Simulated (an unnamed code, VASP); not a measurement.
## Cross-check of GaHNCl (H-GaN-Cl chair monolayer) between VASP and the unnamed code

One calculation is typed for both programs; each brings its own data sets and cutoff. How far apart do they land? The cell is taken from a series of runs on this material, whose earlier steps may have relaxed or scaled it; both programs get it as it stands.

Program: the unnamed code. Level of theory: plane waves, with VASP 6.6.1 beside it; single point at LDA. Results are calculated unless marked as measured.

## 1. Starting point

The cell holds 4 atoms: 1 Cl, 1 N, 1 Ga and 1 H. Cell: a = 3.184 Å, b = 3.185 Å, c = 38.803 Å, α = 90.0°, β = 90.0°, γ = 120.0°. Vacuum lies along c.

## 2. The unnamed code: relaxation, LDA

The unnamed code runs on its default PAW (the set named soft_2) files.

This run makes the geometry at which the two programs are then compared.

File input.yaml:

```yaml
crystal:
  lattice:
    - [3.1845, 0.0, 0.0]
    - [-1.59225, 2.7578578984, 0.0]
    - [0.0, 0.0, 38.8033333336]
  atoms:
    - { symbol: Cl, position: [0.6666666667, 0.3333333333, 0.4497036337] }
    - { symbol: "N", position: [0.6666666667, 0.3333333333, 0.4942874324] }
    - { symbol: Ga, position: [0.3333333333, 0.6666666667, 0.510866764] }
    - { symbol: H, position: [0.3333333333, 0.6666666667, 0.5502963663] }
  periodic: [true, true, false]
kpoints:
  mp_grid: { grid: [12, 12, 1] }
hamiltonian:
  xc: lda
scf:
  occupations: { method: fermi_dirac, width: 0.05 }
  convergence: { dr2_threshold: 1.0e-09 }
relax:
  f_tol: 0.004
  max_steps: 90
  cell: {}
output:
  write_potential: true
  write_density: true
  volumetric_format: npy
```

The run is started by

```sh
$ dft run input.yaml --threads 4 --pin off --max-ram 6144MiB --backend cpu --events-out ev --progress --plain --runs-dir out
```

Numbers of over 12 decimals in the logs are rounded to 6 here.

The program printed:

```text
Warning: relax.cell: scf.convergence.dr2_threshold = 1e-9 eV is looser than the 2.0692936309e-10 eV advised for a relaxation that steers and ends on the stress (1e-10 eV for each atom of the cell: 4, times the square of relax.cell.stress_2d_tol = 0.05 N/m over 13.9 Å (the atoms' height at the walk's start and 5 Å past either face), 3.596e-2 GPa, over a crystal's default 0.05). What an SCF threshold leaves in a stress goes as its square root, and in the free energy as the threshold itself, and one threshold admits the most on a small cell: [figures from the program's tests cut] Set scf.convergence.dr2_threshold to 2.0692936309e-10 eV or tighter. [rest of the remark cut]
Engine: dft, x86_64-unknown-linux-gnu
Pseudopotentials: kind: paw
Pseudopotential: Cl, paw, valence charge 7, recommended cutoff 420 eV (normal), Cl.paw
Pseudopotential: N, paw, valence charge 5, recommended cutoff 420 eV (normal), N.paw
Pseudopotential: Ga, paw, valence charge 13, recommended cutoff 420 eV (normal), Ga.paw
Pseudopotential: H, paw, valence charge 1, recommended cutoff 420 eV (normal), H.paw
Functional definition: SPW92
  exchange = slater_x
  correlation = pw_c
Crystal: 4 atoms, lattice volume = 340.786 Å³
Basis set: ecut = 420 eV, 6741 PW (Γ)
Bands: 17, of which v1, the nominal top of the filled ones, is band 13 counted from 1 (12 counted from 0)
Symmetry: 6 space group operations
Space group: P3m1 (ITA 156), of the structure as read, at distance tolerance 7.0e-5 Å
k-points: 19 of 144 (time reversal used)
Non-local potential: Cl, projectors of the file, l = 0: 2, l = 1: 2, l = 2: 2
Non-local potential: N, projectors of the file, l = 0: 2, l = 1: 2, l = 2: 1
Non-local potential: Ga, projectors of the file, l = 0: 2, l = 1: 2, l = 2: 3, l = 3: 1
Non-local potential: H, projectors of the file, l = 0: 2, l = 1: 1
PAW form: soft (Blöchl's): semilocal exchange-correlation on the pseudo side does not see the compensation charge
PAW frozen core: Cl, regenerated for the run's functional, and the local potential with it (the file was generated under x = pbe(κ = 0.804, μ = 0.219515), c = pbe(β = 0.066725))
PAW frozen core: N, regenerated for the run's functional, and the local potential with it (the file was generated under x = pbe(κ = 0.804, μ = 0.219515), c = pbe(β = 0.066725))
PAW frozen core: Ga, regenerated for the run's functional, and the local potential with it (the file was generated under x = pbe(κ = 0.804, μ = 0.219515), c = pbe(β = 0.066725))
PAW one-centre angular grid: Cl, 110 points (default); XC on 64 Gauss nodes
PAW one-centre angular grid: N, 110 points (default); XC on 64 Gauss nodes
PAW one-centre angular grid: Ga, 590 points (default); XC on 64 Gauss nodes
PAW one-centre angular grid: H, 110 points (default); XC on 64 Gauss nodes
Initial density: superposition of atomic densities (neutral atoms: chi_scale 0, normalization atom), corrected by the library's trained network
Initial wavefunctions: pseudopotential atomic-orbital guess
Functional: x = slater, c = lda
SCF iter   1: F=—  HF=-5140.104176 eV  |F-HF|=—  |Δ(HF+E_count)|=         —  Δρ=4.32e-3  dr2=6.94e-2  ethr=1.77e-3  ⟨swp⟩=12.2  Hψ=2768  notcnv=0
preconditioner: auto → Resta (q_TF=auto, 1.777 Å⁻¹)  ε∞=1.5  [insulator: Δε(μ)=1.596 eV  Ē_g=14.911 eV  σ=0.050 eV  W_gap=1.00  n_scr=20 (ndim 8)  ℏωp=10.3 eV  f_vac=0.816  D(μ)=0.00/eV (n_scr^D=0)  ε∞_Penn≈1.5  vacuum switching on, ρ_ref=1.6e-2 e/Å³]
SCF iter   2: F=—  HF=-5140.083499 eV  |F-HF|=—  |Δ(HF+E_count)|=   2.07e-2  Δρ=1.32e-3  dr2=3.86e-3  ethr=2.67e-4  ⟨swp⟩=4.5  Hψ=884  notcnv=0
SCF iter   3: F=—  HF=-5140.083735 eV  |F-HF|=—  |Δ(HF+E_count)|=   2.36e-4  Δρ=3.95e-4  dr2=4.85e-4  ethr=1.49e-5  ⟨swp⟩=3.3  Hψ=733  notcnv=0
SCF iter   4: F=—  HF=-5140.084122 eV  |F-HF|=—  |Δ(HF+E_count)|=   3.87e-4  Δρ=2.48e-4  dr2=5.81e-4  ethr=1.87e-6  ⟨swp⟩=3.3  Hψ=729  notcnv=0
SCF iter   5: F=—  HF=-5140.084074 eV  |F-HF|=—  |Δ(HF+E_count)|=   4.84e-5  Δρ=6.81e-5  dr2=3.39e-5  ethr=1.87e-6  ⟨swp⟩=3.1  Hψ=536  notcnv=0
SCF iter   6: F=—  HF=-5140.084086 eV  |F-HF|=—  |Δ(HF+E_count)|=   1.20e-5  Δρ=2.60e-5  dr2=1.70e-6  ethr=1.30e-7  ⟨swp⟩=2.6  Hψ=634  notcnv=0
SCF iter   7: F=—  HF=-5140.084044 eV  |F-HF|=—  |Δ(HF+E_count)|=   4.22e-5  Δρ=8.53e-6  dr2=2.03e-7  ethr=6.55e-9  ⟨swp⟩=2.5  Hψ=664  notcnv=0
[...]
preconditioner: auto → Resta (q_TF=auto, 1.772 Å⁻¹)  ε∞=1.5  [insulator: Δε(μ)=1.548 eV  Ē_g=14.614 eV  σ=0.050 eV  W_gap=1.00  n_scr=20 (ndim 8)  ℏωp=10.2 eV  f_vac=0.818  D(μ)=0.00/eV (n_scr^D=0)  ε∞_Penn≈1.5  vacuum switching on, ρ_ref=1.5e-2 e/Å³]
SCF iter   2: F=—  HF=-5140.120125 eV  |F-HF|=—  |Δ(HF+E_count)|=   6.21e-8  Δρ=7.90e-6  dr2=4.29e-7  ethr=2.20e-9  ⟨swp⟩=2.4  Hψ=501  notcnv=0
SCF iter   3: F=—  HF=-5140.120125 eV  |F-HF|=—  |Δ(HF+E_count)|=   6.27e-8  Δρ=4.77e-6  dr2=4.31e-8  ethr=1.65e-9  ⟨swp⟩=2.2  Hψ=418  notcnv=0
SCF iter   4: F=—  HF=-5140.120125 eV  |F-HF|=—  |Δ(HF+E_count)|=   3.17e-9  Δρ=2.12e-6  dr2=9.10e-9  ethr=1.66e-10  ⟨swp⟩=2.9  Hψ=559  notcnv=0
SCF iter   5: F=-5140.120125 eV  HF=-5140.120125 eV  |F-HF|=4.00e-11  |Δ(HF+E_count)|=   1.37e-9  Δρ=5.30e-7  dr2=3.15e-10  ethr=3.85e-12  ⟨swp⟩=9.0  Hψ=2665  notcnv=0
SCF 6 converged in 5 iterations: F = -5140.120125 eV  dr2 = 3.15e-10
relax step   6: F+E_penalty+E_count = -5140.12012450 eV  Δ(F+E_penalty+E_count) = -1.701e-5 eV  max|allowed force component| = 3.313e-4 eV/Å  Δτ_max = 0.0002 Å  P = -0.001 N/m  Ω = 346.729 Å³  energy of the carried Pulay correction = -1.885e-3 eV  fix = [c, alpha, beta]  reactions: c -0.000 N/m  (5 SCF iters, accepted)
Initial wavefunctions: pseudopotential atomic-orbital guess (no wavefunctions were taken with the density)
iter 1 solved again at ethr=9.89e-7 eV; its pass at ethr=3.10e-3 eV (dr2=2.57e-4 eV) is discarded
SCF iter   1: F=—  HF=-5140.120276 eV  |F-HF|=—  |Δ(HF+E_count)|=         —  Δρ=1.13e-4  dr2=1.75e-6  ethr=9.89e-7  ⟨swp⟩=4.5  Hψ=3861  notcnv=0
preconditioner: auto → Resta (q_TF=auto, 1.772 Å⁻¹)  ε∞=1.5  [insulator: Δε(μ)=1.549 eV  Ē_g=14.602 eV  σ=0.050 eV  W_gap=1.00  n_scr=20 (ndim 8)  ℏωp=10.2 eV  f_vac=0.818  D(μ)=0.00/eV (n_scr^D=0)  ε∞_Penn≈1.5  vacuum switching on, ρ_ref=1.5e-2 e/Å³]
SCF iter   2: F=—  HF=-5140.121426 eV  |F-HF|=—  |Δ(HF+E_count)|=   1.15e-3  Δρ=5.65e-5  dr2=6.48e-7  ethr=6.71e-9  ⟨swp⟩=3.3  Hψ=691  notcnv=0
SCF iter   3: F=—  HF=-5140.121960 eV  |F-HF|=—  |Δ(HF+E_count)|=   5.34e-4  Δρ=2.43e-5  dr2=2.61e-7  ethr=2.49e-9  ⟨swp⟩=2.8  Hψ=628  notcnv=0
SCF iter   4: F=—  HF=-5140.122201 eV  |F-HF|=—  |Δ(HF+E_count)|=   2.40e-4  Δρ=2.71e-6  dr2=5.95e-8  ethr=1.00e-9  ⟨swp⟩=2.7  Hψ=539  notcnv=0
SCF iter   5: F=—  HF=-5140.122207 eV  |F-HF|=—  |Δ(HF+E_count)|=   6.79e-6  Δρ=1.00e-6  dr2=2.16e-9  ethr=2.29e-10  ⟨swp⟩=2.9  Hψ=532  notcnv=0
iter 6 met the thresholds in force, and the SCF goes on: an eigenvalue changes by 1.079 meV, over its tolerance of 1.076 meV (output.eigenvalues, Limitations)
SCF iter   6: F=-5140.122211 eV  HF=-5140.122210 eV  |F-HF|=2.03e-7  |Δ(HF+E_count)|=   2.96e-6  Δρ=3.09e-7  dr2=2.93e-10  ethr=3.85e-12  ⟨swp⟩=17.5  Hψ=2949  notcnv=0
SCF iter   7: F=-5140.122211 eV  HF=-5140.122211 eV  |F-HF|=3.26e-8  |Δ(HF+E_count)|=   1.71e-7  Δρ=9.29e-8  dr2=3.66e-11  ethr=1.13e-12  ⟨swp⟩=7.7  Hψ=2235  notcnv=0
SCF 7 converged in 7 iterations: F = -5140.122211 eV  dr2 = 3.66e-11
relax step   7: F+E_penalty+E_count = -5140.12221055 eV  Δ(F+E_penalty+E_count) = -2.086e-3 eV  max|allowed force component| = 2.802e-4 eV/Å  Δτ_max = 0.0000 Å  P = +0.038 N/m  Ω = 346.729 Å³  fix = [c, alpha, beta]  reactions: c +0.000 N/m  stress off target by 3.79e-2 N/m on what of the cell is left free  SCF on the basis re-selected at this cell (its energy is not comparable with the rows above)  (7 SCF iters)
basis re-selected at this cell: Δ(F+E_penalty+E_count) = -2.086e-3 eV, ΔP = +0.039 N/m vs the last step (what re-selecting the basis moved, of the pressure what is left beyond the Pulay correction that the steps carried, after the strain that the cell walked since its last selection, with what the two solves' SCF thresholds leave and, on support functions, any second-order correction that the steps lacked; it is no m [...]
WARN: The output density's exchange-correlation potential varies sharply where the density is thin. Do not read a vacuum level from v_tot or v_xc, or from such a field of the output density. On a cell that repeats whose density bears no net charge and no dipole along the vacuum's axis use v_es (v_loc + v_h of the components); under efield.dipole_correction with no amplitude use v_es + v_field, which holds any externa [...]
SCF converged after 7 iterations
an eigenvalue changed by more than its tolerance at an iteration that met the thresholds in force, so the SCF went on 1 time: the last check found none over its tolerance
Free energy (F): -5140.122211 eV
Harris-Foulkes:  -5140.122211 eV  (|F-HF|=3.26e-8)
Internal energy: -5140.122211 eV  (E = F + TS)
E sigma→0 (E₀):  -5140.122211 eV
Fermi energy:    -4.626658 eV
--- Per-component energies (eV) ---
  E_band       = -396.814947
  E_kinetic    = 419.640379
  E_local      = -59436.136954  (includes V_loc(G=0)·N_el)
  E_nonlocal   = 507.731276
  E_hartree    = 29406.380136
  E_xc         = -241.120413
  E_vxc        = -265.173190  (∫ρ·V_xc dr)
  E_paw        = -2658.166424  (= ΣΔE_a)
  E_vpaw       = -435.636491  (= ΣTr[D̂ρ^β])
  E_aug_tail   = -0.001075  (compensation charges beyond the density's cutoff)
  E_ewald      = 26859.551850
  E_core_change = 1.999016  (= ΣΔE_core)
  E_smearing   = -0.000000  (= −TS)
  E_closure    = -0.000000  (closes the sum)
  Σ components = -5140.122211   (vs F -5140.122211, Δ=0.00e0)
--- Forces (eV/Å), atoms counted from 1 ---
  atom   1  Cl    -0.00000000     0.00000000     0.00027844
  atom   2  N     -0.00000000     0.00000000    -0.00001103
  atom   3  Ga    -0.00000000     0.00000000     0.00049069
  atom   4  H     -0.00000000     0.00000000     0.00031854
  max |Σ_I F_I| component: 1.08e-3 eV/Å
--- 2D stress c σ (N/m, compression-positive) ---
        0.037890      -0.000000      -0.000000
       -0.000000       0.037890      -0.000000
       -0.000000      -0.000000       0.000000
  P = ½ c Tr σ = 0.0379 N/m
--- Band table (eV; the first three rows and the last of 19) ---
  k-point 0: bands = [... 9 lower, -8.6010, -8.6010, -5.4311, -5.4311, -3.8826, -2.4570, -0.5409, -0.2114]
  k-point 1: bands = [... 9 lower, -8.9464, -8.6842, -5.7320, -5.5013, -3.6624, -2.2375, -0.4011, -0.0815]
  k-point 2: bands = [... 9 lower, -9.0250, -8.9034, -6.4430, -5.6858, -3.3097, -1.6551, -0.0342, 0.2950]
  k-point 18: bands = [... 9 lower, -11.2755, -9.1853, -8.2384, -7.1101, -2.6065, -0.7350, 1.0781, 1.5723]
  the weakly bound empty levels are not read free of the cell's end (no_gap_told)
--- Relaxed structure (6 steps of the walk, 6 accepted, 1 SCFs on fresh bases) ---
  F+E_penalty+E_count = -5140.12221055 eV   max|allowed force component| = 2.802e-4 eV/Å   (the final SCF, on the basis selected at the relaxed cell)
  cell:  # Å, volume = 346.7286 Å³
    - [3.212144, 0, 0]
    - [-1.606072, 2.781798, 0]
    - [0, 0, 38.8033333336]
  atoms:
    - { symbol: Cl, position: [0.666667, 0.333333, 0.448552] }
    - { symbol: N, position: [0.666667, 0.333333, 0.493928] }
    - { symbol: Ga, position: [0.333333, 0.666667, 0.511416] }
    - { symbol: H, position: [0.333333, 0.666667, 0.551258] }
```

Elapsed: 22 s, on 4 threads of Intel Xeon Platinum 8375C at 2.90GHz (Ice Lake), shared host; peak memory 0.68 GiB.

In the SCF lines HF is the Harris–Foulkes energy and dr2 the Hartree energy of the density residual, in eV; the loop may stop once dr2 is under the threshold and the program's other checks hold. Hψ counts applications of the Hamiltonian.

(Continued in part 2 of 2.)

[Lines on the potential files, build, host, timing and source positions are cut from VASP's logs without a mark.]

[Logs are printed without paths, hosts, clocks, repeated set-up lines and the standing remarks that a program may print on its own settings, such as how far it seeks lower states.]

[Hosts, paths, dates, database ids (printed as entryN), source tags and the programs' standing remarks are cut or masked in the printed files.]
